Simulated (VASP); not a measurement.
# BeAg2Se2 (I4/mmm) in VASP: notebook

Runs on BeAg2Se2. Level: PBEsol. Tasks: single point, relaxation of cell and atoms.

Program: VASP 6.6.1. These are calculated values, not measurements. Logs are shortened: lines on timing, memory, paths and dates and some standing lists are left out, and cuts for length are marked.

### Step 1. The cell of the first run

It takes space group I4/mmm (No. 139, tetragonal). Conventional cell: a = 3.694 Å, b = 3.694 Å, c = 14.080 Å, α = 90.00°, β = 90.00°, γ = 90.00°. Within 4.0 Å of Be (site symmetry 4/mmm) lie 8 Se at 2.98 Å and 4 Be at 3.69 Å and 8 Ag at 3.98 Å. Within 3.4 Å of Ag (site symmetry -4m2) lie 4 Ag at 2.61 Å and 4 Se at 2.78 Å. Se (site symmetry 4mm) has 4 Ag at 2.78 Å and 5 Se at 2.87 to 3.69 Å and 4 Be at 2.98 Å within 3.7 Å.

### Step 2. Single point, PBEsol

File INCAR:

```
SYSTEM = BeAg2Se2
PREC     = Accurate       ! precision mode
ENCUT    = 520            ! plane-wave cutoff, eV
EDIFF    = 1E-7           ! SCF threshold, eV
ISMEAR   = 0              ! smearing method
SIGMA    = 0.1            ! smearing width, eV
LREAL    = .FALSE.        ! projectors in reciprocal space
LASPH    = .TRUE.         ! aspherical terms in the spheres
NELM     = 80             ! most SCF steps
ALGO     = Normal         ! electronic algorithm
ISIF     = 2              ! what is computed and relaxed
LWAVE    = .FALSE.        ! write WAVECAR
LCHARG   = .FALSE.        ! write CHGCAR
GGA      = PS             ! functional
NBANDS   = 26             ! bands
```

File KPOINTS:

```
regular mesh
0
G
  8 8 8
  0 0 0
```

File POSCAR:

```
BeAg2Se2
1.0
   -1.8470450319      1.8470450319      7.0401112629
    1.8470450319     -1.8470450319      7.0401112629
    1.8470450319      1.8470450319     -7.0401112629
Be Ag Se
1 2 2
Direct
    0.0000000000      0.0000000000      0.0000000000
    0.7500000000      0.2500000000      0.5000000000
    0.2500000000      0.7500000000      0.5000000000
    0.3980231713      0.3980231713      0.0000000000
    0.6019768287      0.6019768287      0.0000000000
```

Potentials or basis: VASP PAW PBE potentials, release 64 (Be, Ag, Se).

Launch:

```sh
> cat potpaw_PBE.64/Be/POTCAR potpaw_PBE.64/Ag/POTCAR potpaw_PBE.64/Se/POTCAR > POTCAR
> mpirun -np 1 vasp_std > vasp.out
```

OUTCAR:

```text
SYSTEM = BeAg2Se2
   PREC = Accurate
   ENCUT = 520
   EDIFF = 1E-7
   ISMEAR = 0
   LREAL = .FALSE.
   LASPH = .TRUE.
   NELM = 80
   ISIF = 2
   GGA = PS

 ion  position               nearest neighbor table
   1  0.000  0.000  0.000-
   2  0.750  0.250  0.500-   3 2.61   3 2.61   3 2.61   3 2.61   4 2.78   5 2.78   5 2.78   4 2.78

   3  0.250  0.750  0.500-   2 2.61   2 2.61   2 2.61   2 2.61   4 2.78   5 2.78   5 2.78   4 2.78

   4  0.398  0.398  0.000-   2 2.78   3 2.78   3 2.78   2 2.78
   5  0.602  0.602  0.000-   3 2.78   2 2.78   2 2.78   3 2.78

  LATTYP: Found a body centered tetragonal cell.
 ALAT       =     3.6940900638
 C/A-ratio  =     3.8115536662

  Lattice vectors:

 A1 = (  -1.8470450319,   1.8470450319,   7.0401112629)
 A2 = (   1.8470450319,  -1.8470450319,   7.0401112629)
 A3 = (   1.8470450319,   1.8470450319,  -7.0401112629)

Analysis of symmetry for initial positions (statically):
=====================================================================
 Subroutine PRICEL returns:
 Original cell was already a primitive cell.

 Routine SETGRP: Setting up the symmetry group for a
 body centered tetragonal supercell.

 Subroutine GETGRP returns: Found 16 space group operations
 (whereof 16 operations were pure point group operations)
 out of a pool of 16 trial point group operations.

The static configuration has the point symmetry D_4h.

Analysis of symmetry for dynamics (positions and initial velocities):
=====================================================================
 Subroutine PRICEL returns:
 Original cell was already a primitive cell.

 Routine SETGRP: Setting up the symmetry group for a
 body centered tetragonal supercell.

 Subroutine GETGRP returns: Found 16 space group operations
 (whereof 16 operations were pure point group operations)
 out of a pool of 16 trial point group operations.

The dynamic configuration has the point symmetry D_4h.

 Subroutine INISYM returns: Found 16 space group operations
 (whereof 16 operations are pure point group operations),
 and found     1 'primitive' translations

----------------------------------------------------------------------------------------

                                     Primitive cell

[... 94 lines left out ...]
   ENCUT  =  520.0 eV  38.22 Ry    6.18 a.u.  13.96 13.96 13.96*2*pi/ulx,y,z
   NELM   =     80;   NELMIN=  2; NELMDL= -5     # of ELM steps
   EDIFF  = 0.1E-06   stopping-criterion for ELM
   LREAL  =      F    real-space projection
   EDIFFG = 0.1E-05   stopping-criterion for IOM
   NSW    =      0    number of steps for IOM
   IBRION =     -1    ionic relax: 0-MD 1-quasi-New 2-CG
   NFREE  =      0    steps in history (QN), initial steepest desc. (CG)
   ISIF   =      2    stress and relaxation
   ISYM   =      2    0-nonsym 1-usesym 2-fastsym
   POTIM  = 0.5000    time-step for ionic-motion
   TEBEG  =    0.0;   TEEND  =   0.0 temperature during run
   PSTRESS=    0.0 pullay stress
   NELECT =      36.0000    total number of electrons
   NUPDOWN=      -1.0000    fix difference up-down
   EMIN   =  10.00;   EMAX   =-10.00  energy-range for DOS
   EFERMI =   0.00;   METHOD = LEGACY
   ISMEAR =     0;   SIGMA  =   0.10  broadening in eV -4-tet -1-fermi 0-gaus
   EFERMI_NEDOS =   21; number of points for ismear=-14 and -15
   IALGO  =     38    algorithm
   IMIX   =      4    mixing-type and parameters
     AMIX     =   0.40;   BMIX     =  1.00
     AMIX_MAG =   1.60;   BMIX_MAG =  1.00
  volume/ion in A,a.u.               =      19.21       129.66
  Fermi-wavevector in a.u.,A,eV,Ry     =   1.180259  2.230367 18.953085  1.393012
  Thomas-Fermi vector in A             =   2.316555
   LORBIT       =      0    0 simple, 1 ext, 2 COOP (PROOUT), +10 PAW based schemes
   GGA     = PS    functional components
   LHFCALC =     F    Hartree Fock is set to
   AEXX    =    0.0000 exact exchange contribution
   IVDW    =     0    specifies the selected vdW correction
   LEPSILON=     F    determine dielectric tensor
   LRPA    =     F    only Hartree local field effects (RPA)
 non-spin polarized calculation
 Gauss-broadening in eV      SIGMA  =   0.10
  energy-cutoff  :      520.00
  volume of cell :       96.07
 maximum number of plane-waves:      2608
   NGX = 27   NGY = 27   NGZ = 27

 number of electron      35.9999998 magnetization

 Free energy of the ion-electron system (eV)
  ---------------------------------------------------
  ext. energy  EPLUGINS =         0.00000000
  ---------------------------------------------------
  free energy    TOTEN  =       -16.21139868 eV

  energy without entropy =      -16.20282316  energy(sigma->0) =      -16.20711092

 E-fermi :   5.3697     XC(G=0): -10.5574

 val. band max:        5.3674104839   @ k =  -0.2500  -0.3750   0.2500
 cond. band min:       5.3711223036   @ k =   0.3750   0.3750  -0.0000
 fundamental gap:      0.0037118197
 Fermi energy:         5.3697329883

 k-point     1 :       0.0000    0.0000    0.0000
  band No.  band energies     occupation
      1      -8.6301      2.00000
      2      -7.4441      2.00000
      3      -1.9474      2.00000
      4      -1.2382      2.00000
      5      -1.1365      2.00000
      6      -0.0850      2.00000
[... 685 lines left out ...]
     25      12.1829      0.00000
     26      12.4026      0.00000

 [... further k-points ...]

------------------------ aborting loop because EDIFF is reached ----------------------------------------

  FORCE on cell =-STRESS in cart. coord.  units (eV):
  Direction    XX          YY          ZZ          XY          YZ          ZX
  --------------------------------------------------------------------------------------
  -------------------------------------------------------------------------------------
  Total       -0.1164167     -0.1164167     -0.0488933      0.0000000      0.0000000      0.0000000
  in kB       -1.9414733     -1.9414733     -0.8153906      0.0000000      0.0000000      0.0000000
  external PRESSURE =      -1.5661124 kB  Pullay stress =       0.0000000 kB

 VOLUME and BASIS-vectors are now :
 -----------------------------------------------------------------------------
  energy-cutoff  :      520.00
  volume of cell :       96.07
      direct lattice vectors                 reciprocal lattice vectors
    -1.847045032  1.847045032  7.040111263     0.000000000  0.270702658  0.071021605
     1.847045032 -1.847045032  7.040111263     0.270702658  0.000000000  0.071021605
     1.847045032  1.847045032 -7.040111263     0.270702658  0.270702658  0.000000000

 POSITION                                       TOTAL-FORCE (eV/Angst)
 -----------------------------------------------------------------------------------
      0.00000      0.00000      0.00000        -0.000000     -0.000000      0.000000
      0.00000      1.84705      3.52006        -0.000000     -0.000000      0.000000
      1.84705      0.00000      3.52006        -0.000000     -0.000000      0.000000
      0.00000      0.00000      5.60425         0.000000      0.000000     -0.012099
      0.00000      0.00000      8.47597         0.000000      0.000000      0.012099
 -----------------------------------------------------------------------------------
    total drift:                               -0.000000     -0.000000      0.000000

  FREE ENERGIE OF THE ION-ELECTRON SYSTEM (eV)
  ---------------------------------------------------
  free  energy   TOTEN  =       -16.2113986826 eV

  energy  without entropy=      -16.2028231644  energy(sigma->0) =      -16.20711092
```

Wall time 4.6 min (1 thread of Intel Xeon Platinum 8559C (Emerald Rapids), shared host); peak memory 0.51 GiB.

Results:

```yaml
Free_energy: -16.2114 eV
Pressure: -0.2 GPa
Largest_force: 0.012 eV/Å
Band_gap_on_the_k_mesh: zero (bands 18 and 19 overlap by 1.10 eV)
```

Forces in eV/Å, atoms in the order of the input:
```
Be   0.000  0.000  0.000
Ag   0.000  0.000  0.000
Ag   0.000  0.000  0.000
Se   0.000  0.000 -0.012
Se   0.000  0.000  0.012
```

Caveat: the PAW data sets were made with another functional, which shifts forces and pressure a little.

### Step 3. Relaxation of cell and atoms, PBEsol

This run uses another cell than the first one, of 13.92 Å³/atom.

File INCAR:

```
SYSTEM = BeAg2Se2
ALGO     = Normal         ! electronic algorithm
EDIFF    = 1E-6           ! SCF threshold, eV
EDIFFG   = -0.05          ! ionic threshold
ENCUT    = 600            ! plane-wave cutoff, eV
GGA      = PS             ! functional
IBRION   = 2              ! ionic algorithm
ISIF     = 3              ! what is computed and relaxed
ISMEAR   = 0              ! smearing method
LASPH    = .True.         ! aspherical terms in the spheres
LCHARG   = .False.        ! write CHGCAR
LREAL    = .False.        ! projectors in reciprocal space
LWAVE    = .False.        ! write WAVECAR
NELM     = 60             ! most SCF steps
NSW      = 100            ! ionic steps
PREC     = Accurate       ! precision mode
SIGMA    = 0.1            ! smearing width, eV
```

File KPOINTS:

```
k-points
0
Gamma
  8 8 8
  0 0 0
```

File POSCAR:

```
BeAg2Se2
1.0
   -1.7469500000      1.7469500000      5.7015800000
    1.7469500000     -1.7469500000      5.7015800000
    1.7469500000      1.7469500000     -5.7015800000
Be Ag Se
1 2 2
Direct
    0.0000000000      0.0000000000      0.0000000000
    0.7500000000      0.2500000000      0.5000000000
    0.2500000000      0.7500000000      0.5000000000
    0.3614000000      0.3614000000      0.0000000000
    0.6386000000      0.6386000000      0.0000000000
```

Potentials or basis: VASP PAW PBE potentials, release 64 (Be, Ag, Se).

Launch:

```sh
> cat potpaw_PBE.64/Be/POTCAR potpaw_PBE.64/Ag/POTCAR potpaw_PBE.64/Se/POTCAR > POTCAR
> mpirun -np 1 vasp_std > vasp.out
```

Run time: 40 min. Hardware: 1 thread of Intel Xeon Platinum 8559C (Emerald Rapids), shared host; peak memory 0.48 GiB.

The run converged. Its results:

```yaml
Free_energy: -16.2035 eV
Relaxed_volume: 19.18 Å³/atom
Relaxed_cell: a = 7.505 Å, b = 7.505 Å, c = 7.505 Å, α = 151.52°, β = 151.52°, γ = 40.71°
Space_group_after_relaxing_to_0.1_Å: I4/mmm (No. 139)
Energy_gained_by_relaxing: 2412.7 meV/atom
Ionic_steps: 19
Pressure_after_relaxing: 0.0 GPa
Largest_force_after_relaxing: 0.006 eV/Å
Band_gap_on_the_k_mesh: zero (bands 18 and 19 overlap by 1.11 eV)
```

Forces in eV/Å, atoms in the order of the input:
```
Be   0.000  0.000  0.000
Ag   0.000  0.000  0.000
Ag   0.000  0.000  0.000
Se   0.000  0.000  0.006
Se   0.000  0.000 -0.006
```

The path:
```csv
step,energy change (eV),largest force (eV/Å),pressure (GPa),volume (Å³)
1,0.0000,17.0679,119.14,69.60
2,-4.8180,0.9078,-3.37,234.45
3,-5.3280,0.2766,-4.56,216.64
4,-5.8887,0.0411,-5.86,199.90
5,-10.4124,1.4445,-9.48,123.54
6,-11.5841,0.4783,5.44,94.01
7,-11.6295,0.5750,-1.98,101.80
8,-11.6649,0.2564,0.33,98.89
9,-11.6652,0.1743,0.91,98.24
10,-11.8254,0.0940,-0.57,99.44
11,-11.9665,0.3818,-2.76,101.65
12,-11.9665,0.3461,-2.59,101.42
13,-12.0143,0.6405,0.77,96.51
14,-12.0170,0.5874,0.08,97.37
15,-12.0490,0.3444,0.19,96.45
16,-12.0628,0.0202,0.50,95.32
17,-12.0628,0.0382,0.47,95.38
18,-12.0627,0.0277,-0.51,96.48
19,-12.0636,0.0056,0.00,95.91
```

Final structure:
```
CELL_PARAMETERS angstrom
-1.84600 1.84600 7.03605
1.84600 -1.84600 7.03605
1.84600 1.84600 -7.03605
ATOMIC_POSITIONS crystal
Be 0.00000 0.00000 0.00000
Ag 0.75000 0.25000 0.50000
Ag 0.25000 0.75000 0.50000
Se 0.39793 0.39793 0.00000
Se 0.60207 0.60207 0.00000
```

Levels at points of the mesh, in eV from the Fermi level:
```tsv
k point	band 15	band 16	band 17	band 18	band 19	band 20	band 21	band 22
(0.00, 0.00, 0.00)	-1.19	-1.19	-0.87	-0.84	-0.84	2.17	2.41	5.50
(0.50, 0.00, 0.00)	-2.48	-1.92	-0.65	0.21	1.22	1.34	3.30	3.75
(0.50, 0.50, 0.00)	-2.95	-2.54	-1.37	-1.33	-0.84	1.97	2.25	2.87
(0.50, 0.50, 0.50)	-1.87	-1.82	-0.14	0.18	0.18	1.27	4.39	4.39
```

Caveat: the volume moved by over 15 % at a fixed basis, so the end points are rough; the PAW data sets were made with another functional, which shifts forces and pressure a little.
